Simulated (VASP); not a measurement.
Here is a VASP 6.6.1 calculation.

Contents of INCAR:

```
SYSTEM = TaSeS
ALGO     = Fast           ! electronic algorithm
DIPOL    = 0.5 0.5 0.391
EDIFF    = 1E-7           ! SCF threshold, eV
ENCUT    = 520            ! plane-wave cutoff, eV
GGA      = PE             ! functional
IDIPOL   = 3            
ISIF     = 2              ! what is computed and relaxed
ISMEAR   = 0              ! smearing method
IVDW     = 12             ! dispersion correction
LASPH    = .True.         ! aspherical terms in the spheres
LCHARG   = .False.        ! write CHGCAR
LDIPOL   = .True.       
LREAL    = .False.        ! projectors in reciprocal space
LWAVE    = .False.        ! write WAVECAR
NBANDS   = 32             ! bands
NELM     = 100            ! most SCF steps
PREC     = Accurate       ! precision mode
SIGMA    = 0.1            ! smearing width, eV
```

File KPOINTS:

```
k-points
0
Gamma
  12 12 1
  0 0 0
```

POSCAR

```
TaSeS
1.0
    3.4014425588      0.0000000000      0.0000000000
   -1.7007212794      2.9457356654      0.0000000000
    0.0000000000      0.0000000000     23.9034007118
Ta S Se
2 2 2
Direct
    0.0000000000      0.0000000000      0.2595881644
   -0.3333333333      0.3333333333      0.5282403296
    0.3333333333      0.6666666667      0.3222010311
    0.0000000000      1.0000000000      0.5908531963
    0.6666666667      0.3333333333      0.1882577318
    0.3333333333      0.6666666667      0.4569098969
```

Potentials or basis: VASP PAW PBE potentials, release 64 (Ta_pv, S, Se).

Run with:

```bash
$ cat potpaw_PBE.64/Ta_pv/POTCAR potpaw_PBE.64/S/POTCAR potpaw_PBE.64/Se/POTCAR > POTCAR
$ mpirun -np 1 vasp_std > vasp.out
```

**Question.** Predict the dispersion energy per atom.

**Answer.** -0.351 eV.

**Question.** Predict the largest force.

**Answer.** 0.171 eV/Å.

Forces on the atoms (eV/Å):
```
Ta   0.000  0.000  0.056
Ta   0.000  0.000 -0.158
S    0.000  0.000 -0.125
S    0.000  0.000  0.086
Se   0.000  0.000 -0.031
Se   0.000  0.000  0.171
```

Spin-orbit coupling is left out, which matters for the levels of Ta.

The PBE+D3(BJ) single point behind this (6 atoms in its input) needed 3.6 min of wall time on one MPI rank of AMD EPYC 9R45 (Zen 5). The host was shared, so the time is rough.
